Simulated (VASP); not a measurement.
# ZrAs (F-43m) in VASP: notebook

The runs below take ZrAs through single point, with PBE.

All numbers are computed with VASP 6.6.1; they aren't measurements. Logs are shortened: lines on timing, memory, paths and dates and some standing lists are left out, and cuts for length are marked.

### 1 The cell of the first run

The structure is cubic, space group F-43m (No. 216). Conventional cell: a = 6.017 Å, b = 6.017 Å, c = 6.017 Å, α = 90.00°, β = 90.00°, γ = 90.00°. Within 3.4 Å of Zr (site symmetry -43m) lie 4 As at 2.61 Å. As (site symmetry -43m) has 4 Zr at 2.61 Å within 3.4 Å.

### 2 Single point, PBE (27.23 Å³/atom)

File INCAR:

```
PREC = Accurate
ENCUT = 500
EDIFF = 1E-6
ISMEAR = 0
SIGMA = 0.05
LREAL = F
LASPH = T
NELM = 120
ALGO = Normal
ISIF = 2
LWAVE = F
LCHARG = T
GGA = PE
LELF = T
LVHAR = T
NBANDS = 16
GGA_COMPAT = F
```

File KPOINTS:

```
regular mesh
0
Gamma
  10 10 10
```

File POSCAR:

```
ZrAs
1.0
    0.0000000000      3.0084816902      3.0084816902
    3.0084816902      0.0000000000      3.0084816902
    3.0084816902      3.0084816902      0.0000000000
Zr As
1 1
Direct
    0.0000000000      0.0000000000      0.0000000000
    0.2500000000      0.2500000000      0.2500000000
```

Potentials or basis: VASP PAW PBE potentials, release 64 (Zr_sv, As).

Launch:

```console
cat potpaw_PBE.64/Zr_sv/POTCAR potpaw_PBE.64/As/POTCAR > POTCAR
mpirun -np 1 vasp_std > vasp.out
```

OUTCAR:

```text
PREC = Accurate
   ENCUT = 500
   EDIFF = 1E-6
   ISMEAR = 0
   LREAL = F
   LASPH = T
   NELM = 120
   ISIF = 2
   GGA = PE

 ion  position               nearest neighbor table
   1  0.000  0.000  0.000-   2 2.61   2 2.61   2 2.61   2 2.61
   2  0.250  0.250  0.250-   1 2.61   1 2.61   1 2.61   1 2.61

  LATTYP: Found a face centered cubic cell.
 ALAT       =     6.0169633804

  Lattice vectors:

 A1 = (   0.0000000000,   3.0084816902,   3.0084816902)
 A2 = (   3.0084816902,   0.0000000000,   3.0084816902)
 A3 = (   3.0084816902,   3.0084816902,   0.0000000000)

Analysis of symmetry for initial positions (statically):
=====================================================================
 Subroutine PRICEL returns:
 Original cell was already a primitive cell.

 Routine SETGRP: Setting up the symmetry group for a
 face centered cubic supercell.

 Subroutine GETGRP returns: Found 24 space group operations
 (whereof 24 operations were pure point group operations)
 out of a pool of 48 trial point group operations.

The static configuration has the point symmetry T_d .

Analysis of symmetry for dynamics (positions and initial velocities):
=====================================================================
 Subroutine PRICEL returns:
 Original cell was already a primitive cell.

 Routine SETGRP: Setting up the symmetry group for a
 face centered cubic supercell.

 Subroutine GETGRP returns: Found 24 space group operations
 (whereof 24 operations were pure point group operations)
 out of a pool of 48 trial point group operations.

The dynamic configuration has the point symmetry T_d .

 Subroutine INISYM returns: Found 24 space group operations
 (whereof 24 operations are pure point group operations),
 and found     1 'primitive' translations

----------------------------------------------------------------------------------------

                                     Primitive cell

  volume of cell :      54.4593

  direct lattice vectors                    reciprocal lattice vectors
     0.000000000  3.008481690  3.008481690    -0.166196790  0.166196790  0.166196790
     3.008481690  0.000000000  3.008481690     0.166196790 -0.166196790  0.166196790
     3.008481690  3.008481690  0.000000000     0.166196790  0.166196790 -0.166196790

  length of vectors
     4.254635608  4.254635608  4.254635608     0.287861285  0.287861285  0.287861285

  position of ions in fractional coordinates (direct lattice)
     0.000000000  0.000000000  0.000000000
     0.250000000  0.250000000  0.250000000

  ion indices of the primitive-cell ions
   primitive index   ion index
                 1           1
                 2           2

----------------------------------------------------------------------------------------

 KPOINTS: regular mesh

Automatic generation of k-mesh.
 Grid dimensions read from file:
 generate k-points for:   10   10   10

 Generating k-lattice:

  Cartesian coordinates                     Fractional coordinates (reciprocal lattice)
    -0.016619679  0.016619679  0.016619679     0.100000000  0.000000000  0.000000000
     0.016619679 -0.016619679  0.016619679     0.000000000  0.100000000  0.000000000
     0.016619679  0.016619679 -0.016619679     0.000000000  0.000000000  0.100000000

  Length of vectors
     0.028786128  0.028786128  0.028786128

  Shift w.r.t. Gamma in fractional coordinates (k-lattice)
     0.000000000  0.000000000  0.000000000

 Subroutine IBZKPT returns following result:
 ===========================================

 Found     47 irreducible k-points:

 Following reciprocal coordinates:
            Coordinates               Weight
  0.000000  0.000000  0.000000      1.000000
  0.100000  0.000000  0.000000      8.000000
  0.200000  0.000000  0.000000      8.000000
  0.300000  0.000000  0.000000      8.000000
  0.400000  0.000000  0.000000      8.000000
  0.500000  0.000000  0.000000      4.000000
[... 16 lines left out ...]
  0.300000  0.300000  0.000000      6.000000
  0.400000  0.300000  0.000000     24.000000
 [... further k-points ...]
   k-points           NKPTS =     47   k-points in BZ     NKDIM =     47   number of bands    NBANDS=     16
   number of dos      NEDOS =    301   number of ions     NIONS =      2
   total plane-waves  NPLWV =  32768
   dimension x,y,z NGX =    32 NGY =   32 NGZ =   32
   dimension x,y,z NGXF=    64 NGYF=   64 NGZF=   64
   ions per type =               1   1
   NGX,Y,Z   is equivalent  to a cutoff of  12.50, 12.50, 12.50 a.u.
   NGXF,Y,Z  is equivalent  to a cutoff of  25.01, 25.01, 25.01 a.u.
 SYSTEM =  unknown system
   PREC   = accura    normal or accurate (medium, high low for compatibility)
   ISTART =      0    job   : 0-new  1-cont  2-samecut
   ICHARG =      2    charge: 1-file 2-atom 10-const
   ISPIN  =      1    spin polarized calculation?
   LNONCOLLINEAR =      F non collinear calculations
   LSORBIT =      F    spin-orbit coupling
   LASPH  =      T    aspherical Exc in radial PAW
   ENCUT  =  500.0 eV  36.75 Ry    6.06 a.u.   7.76  7.76  7.76*2*pi/ulx,y,z
   NELM   =    120;   NELMIN=  2; NELMDL= -5     # of ELM steps
   EDIFF  = 0.1E-05   stopping-criterion for ELM
   LREAL  =      F    real-space projection
   EDIFFG = 0.1E-04   stopping-criterion for IOM
   NSW    =      0    number of steps for IOM
   IBRION =     -1    ionic relax: 0-MD 1-quasi-New 2-CG
   NFREE  =      0    steps in history (QN), initial steepest desc. (CG)
   ISIF   =      2    stress and relaxation
   ISYM   =      2    0-nonsym 1-usesym 2-fastsym
   POTIM  = 0.5000    time-step for ionic-motion
   TEBEG  =    0.0;   TEEND  =   0.0 temperature during run
   PSTRESS=    0.0 pullay stress
   NELECT =      17.0000    total number of electrons
   NUPDOWN=      -1.0000    fix difference up-down
   EMIN   =  10.00;   EMAX   =-10.00  energy-range for DOS
   EFERMI =   0.00;   METHOD = LEGACY
   ISMEAR =     0;   SIGMA  =   0.05  broadening in eV -4-tet -1-fermi 0-gaus
   EFERMI_NEDOS =   21; number of points for ismear=-14 and -15
   IALGO  =     38    algorithm
   IMIX   =      4    mixing-type and parameters
     AMIX     =   0.40;   BMIX     =  1.00
     AMIX_MAG =   1.60;   BMIX_MAG =  1.00
  volume/ion in A,a.u.               =      27.23       183.75
  Fermi-wavevector in a.u.,A,eV,Ry     =   1.110539  2.098614 16.780019  1.233297
  Thomas-Fermi vector in A             =   2.247092
   LORBIT       =      0    0 simple, 1 ext, 2 COOP (PROOUT), +10 PAW based schemes
   GGA     = PE    functional components
   LHFCALC =     F    Hartree Fock is set to
   AEXX    =    0.0000 exact exchange contribution
   IVDW    =     0    specifies the selected vdW correction
   LEPSILON=     F    determine dielectric tensor
   LRPA    =     F    only Hartree local field effects (RPA)
 non-spin polarized calculation
 Gauss-broadening in eV      SIGMA  =   0.05
  energy-cutoff  :      500.00
  volume of cell :       54.46
 maximum number of plane-waves:      1411
   NGX = 15   NGY = 15   NGZ = 15

 number of electron      17.0000000 magnetization

 Free energy of the ion-electron system (eV)
  ---------------------------------------------------
  ext. energy  EPLUGINS =         0.00000000
  ---------------------------------------------------
  free energy    TOTEN  =       -14.08958206 eV

  energy without entropy =      -14.08804471  energy(sigma->0) =      -14.08881338

 E-fermi :   5.3529     XC(G=0):  -9.4362

 val. band max:        5.3322704772   @ k =   0.4000   0.2000   0.0000
 cond. band min:       5.3531819977   @ k =   0.2000   0.2000   0.0000
 fundamental gap:      0.0209115204
 Fermi energy:         5.3528813007

 k-point     1 :       0.0000    0.0000    0.0000
  band No.  band energies     occupation
      1     -44.3753      2.00000
      2     -22.3923      2.00000
      3     -22.3923      2.00000
      4     -22.3923      2.00000
      5      -6.0896      2.00000
      6       2.2519      2.00000
[... 8 lines left out ...]
     15      13.0856      0.00000
     16      13.0856      0.00000

 k-point     2 :       0.1000    0.0000    0.0000
  band No.  band energies     occupation
      1     -44.3749      2.00000
      2     -22.4003      2.00000
      3     -22.3934      2.00000
      4     -22.3934      2.00000
      5      -6.0219      2.00000
      6       2.0939      2.00000
[... 8 lines left out ...]
     15      12.5646      0.00000
     16      13.0914      0.00000

 k-point     3 :       0.2000    0.0000    0.0000
  band No.  band energies     occupation
      1     -44.3738      2.00000
      2     -22.4212      2.00000
      3     -22.3964      2.00000
      4     -22.3964      2.00000
      5      -5.8416      2.00000
      6       1.7812      2.00000
[... 8 lines left out ...]
     15      11.8089      0.00000
     16      13.3285      0.00000

 k-point     4 :       0.3000    0.0000    0.0000
  band No.  band energies     occupation
      1     -44.3725      2.00000
      2     -22.4468      2.00000
      3     -22.4001      2.00000
      4     -22.4001      2.00000
      5      -5.6131      2.00000
      6       1.5396      2.00000
[... 8 lines left out ...]
     15      11.8363      0.00000
     16      13.8780      0.00000
[... 324 lines left out ...]
 k-point    22 :      -0.2000    0.2000    0.0000
  band No.  band energies     occupation
      1     -44.3721      2.00000
      2     -22.4446      2.00000
      3     -22.4139      2.00000
      4     -22.4001      2.00000
      5      -5.5339      2.00000
      6       1.5913      2.00000
[... 8 lines left out ...]
     15      11.7392      0.00000
     16      13.5029      0.00000

 k-point    23 :       0.3000    0.3000    0.0000
  band No.  band energies     occupation
      1     -44.3716      2.00000
      2     -22.4477      2.00000
      3     -22.4112      2.00000
      4     -22.4112      2.00000
      5      -5.4522      2.00000
      6       1.2261      2.00000
[... 8 lines left out ...]
     15      12.4714      0.00000
     16      14.6653      0.00000

 k-point    24 :       0.4000    0.3000    0.0000
  band No.  band energies     occupation
      1     -44.3708      2.00000
      2     -22.4597      2.00000
      3     -22.4168      2.00000
      4     -22.4146      2.00000
      5      -5.3019      2.00000
      6       1.1765      2.00000
[... 8 lines left out ...]
     15      12.7197      0.00000
     16      14.6167      0.00000

 [... further k-points ...]

------------------------ aborting loop because EDIFF is reached ----------------------------------------

  FORCE on cell =-STRESS in cart. coord.  units (eV):
  Direction    XX          YY          ZZ          XY          YZ          ZX
  --------------------------------------------------------------------------------------
  -------------------------------------------------------------------------------------
  Total        0.5983908      0.5983908      0.5983908      0.0000000      0.0000000      0.0000000
  in kB       17.6044874     17.6044874     17.6044874      0.0000000      0.0000000      0.0000000
  external PRESSURE =      17.6044874 kB  Pullay stress =       0.0000000 kB

 VOLUME and BASIS-vectors are now :
 -----------------------------------------------------------------------------
  energy-cutoff  :      500.00
  volume of cell :       54.46
      direct lattice vectors                 reciprocal lattice vectors
     0.000000000  3.008481690  3.008481690    -0.166196790  0.166196790  0.166196790
     3.008481690  0.000000000  3.008481690     0.166196790 -0.166196790  0.166196790
     3.008481690  3.008481690  0.000000000     0.166196790  0.166196790 -0.166196790

 POSITION                                       TOTAL-FORCE (eV/Angst)
 -----------------------------------------------------------------------------------
      0.00000      0.00000      0.00000         0.000000      0.000000      0.000000
      1.50424      1.50424      1.50424         0.000000     -0.000000     -0.000000
 -----------------------------------------------------------------------------------
    total drift:                               -0.000000     -0.000000     -0.000000

  FREE ENERGIE OF THE ION-ELECTRON SYSTEM (eV)
  ---------------------------------------------------
  free  energy   TOTEN  =       -14.0895820585 eV

  energy  without entropy=      -14.0880447056  energy(sigma->0) =      -14.08881338
```

Wall time 35 s (1 thread of Intel Xeon 8481C, shared host); peak memory 0.19 GiB.

Results:

```
Free energy            : -14.0896 eV
Pressure               : 1.8 GPa
Band gap on the k mesh : zero (an odd number of electrons rules out a gap without spin polarisation)
```

Levels at points of the mesh, in eV from the Fermi level:
| k point | band 4 | band 5 | band 6 | band 7 | band 8 | band 9 | band 10 | band 11 | band 12 | band 13 |
| --- | --- | --- | --- | --- | --- | --- | --- | --- | --- | --- |
| (0.00, 0.00, 0.00) | -27.75 | -11.44 | -3.10 | -3.10 | -3.10 | 0.69 | 0.69 | 1.64 | 5.43 | 5.43 |
| (0.50, 0.00, 0.00) | -27.76 | -10.70 | -3.92 | -2.72 | -2.72 | 1.07 | 1.07 | 1.12 | 3.33 | 3.33 |
| (0.50, 0.50, 0.00) | -27.77 | -10.45 | -4.36 | -1.94 | -1.94 | -0.68 | 1.24 | 1.54 | 1.89 | 1.89 |

Caveat: an odd number of electrons without spin polarisation forces a metal; a magnetic or distorted state may lie lower.

### 3 Single point, PBE (28.35 Å³/atom)

This run uses another cell than the first one, of 28.35 Å³/atom.

File INCAR:

```
SYSTEM = ZrAs
PREC = Accurate
ENCUT = 500
EDIFF = 1E-6
ISMEAR = 0
SIGMA = 0.05
LREAL = .False.
LASPH = .True.
NELM = 120
ALGO = Normal
ISIF = 2
LWAVE = .False.
LCHARG = .True.
GGA = PE
LELF = .True.
LVHAR = .True.
NBANDS = 16
GGA_COMPAT = .False.
```

File KPOINTS:

```
Automatic mesh
0
Gamma
  10 10 10
  0 0 0
```

File POSCAR:

```
ZrAs
1.0
    0.0000000000      3.0490976724      3.0490976724
    3.0490976724      0.0000000000      3.0490976724
    3.0490976724      3.0490976724      0.0000000000
Zr As
1 1
Direct
    0.0000000000      0.0000000000      0.0000000000
    0.2500000000      0.2500000000      0.2500000000
```

Potentials or basis: VASP PAW PBE potentials, release 64 (Zr_sv, As).

Launch:

```console
cat potpaw_PBE.64/Zr_sv/POTCAR potpaw_PBE.64/As/POTCAR > POTCAR
mpirun -np 1 vasp_std > vasp.out
```

It used 47 s of CPU time on 1 thread of Intel Xeon 8481C, on a shared host.

Results (log left out):

- Free energy: -14.0923 eV
- Pressure: -1.3 GPa
- Band gap on the k mesh: zero (an odd number of electrons rules out a gap without spin polarisation)

Levels at points of the mesh, in eV from the Fermi level:
```csv
k point,band 6,band 7,band 8,band 9,band 10,band 11
"(0.00, 0.00, 0.00)",-3.02,-3.02,-3.02,0.65,0.65,1.50
"(0.50, 0.00, 0.00)",-3.85,-2.66,-2.66,1.00,1.00,1.03
"(0.50, 0.50, 0.00)",-4.24,-1.95,-1.95,-0.63,1.13,1.44
```

Caveat: an odd number of electrons without spin polarisation forces a metal; a magnetic or distorted state may lie lower.

### 4 Single point, PBE

This run uses another cell than the first one, of 26.59 Å³/atom.

File INCAR:

```
PREC = Accurate
ENCUT = 500
EDIFF = 1E-6
ISMEAR = 0
SIGMA = 0.05
LREAL = False
LASPH = True
NELM = 120
ALGO = Normal
ISIF = 2
LWAVE = False
LCHARG = False
GGA = PE
NBANDS = 16
GGA_COMPAT = False
```

File KPOINTS:

```
regular mesh
0
Gamma
  10 10 10
```

File POSCAR:

```
ZrAs
1.0
    0.0000000000      2.9849008917      2.9849008917
    2.9849008917      0.0000000000      2.9849008917
    2.9849008917      2.9849008917      0.0000000000
Zr As
1 1
Direct
    0.0000000000      0.0000000000      0.0000000000
    0.2500000000      0.2500000000      0.2500000000
```

Launch:

```console
cat potpaw_PBE.64/Zr_sv/POTCAR potpaw_PBE.64/As/POTCAR > POTCAR
mpirun -np 1 vasp_std > vasp.out
```

It took 19 s on 1 thread of Intel Xeon 8481C, shared host; peak memory 0.2 GiB.

The run converged. Its results:

* Free energy: -14.0677 eV
* Pressure: 3.8 GPa
* Band gap on the k mesh: zero (an odd number of electrons rules out a gap without spin polarisation)

Levels at points of the mesh, in eV from the Fermi level:
```csv
k point,band 5,band 6,band 7,band 8,band 9,band 10,band 11,band 12
"(0.00, 0.00, 0.00)",-11.51,-3.15,-3.15,-3.15,0.72,0.72,1.73,5.56
"(0.50, 0.00, 0.00)",-10.74,-3.96,-2.76,-2.76,1.11,1.11,1.17,3.43
"(0.50, 0.50, 0.00)",-10.48,-4.43,-1.93,-1.93,-0.70,1.31,1.59,1.95
```

Caveat: the cell stands under pressure; an odd number of electrons without spin polarisation forces a metal; a magnetic or distorted state may lie lower.

### 5 The runs side by side

| cell | gap on the mesh (eV) | pressure (GPa) |
| --- | --- | --- |
| a = 4.255 Å, angles 60.0°, 2 atoms | none | 1.8 |
| a = 4.312 Å, angles 60.0°, 2 atoms | none | -1.3 |
| a = 4.221 Å, angles 60.0°, 2 atoms | none | 3.8 |

Alike in all rows: task single point; level PBE; potentials or basis VASP PAW PBE potentials, release 64 (Zr_sv, As); no spin polarisation; k mesh 10 × 10 × 10; cutoff (eV) 500; smearing gaussian 0.05 eV.

Caveats: an odd number of electrons without spin polarisation forces a metal; a magnetic or distorted state may lie lower; the cell stands under pressure (at least some runs).

Total energies depend on the potentials used, so only differences within one code and one set of settings carry meaning.

The gap in the log of VASP goes by the Fermi energy; the results here count the filled bands.